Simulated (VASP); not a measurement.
Calculation: PBE GGA, VASP's PBE PAW potentials (set 64) (plane waves; VASP 6.6.1). Each cell was relaxed at this level.

Without a dispersion term in the relaxation, distances and binding between the weakly bound layers, chains or molecules are unreliable, and so is what depends on them.

Q: Which of these has an unstable (imaginary) mode at Γ?
A. P, Cmce (64)
B. KTaO3, Pm-3m (221)
C. CdI2, P-3m1 (164)
D. GaSb, F-43m (216)

A: B, KTaO3, Pm-3m (221). Its optical Γ-point modes are 69i (×3), 179 (×3), 263 (×3), 505 (×3) cm⁻¹.
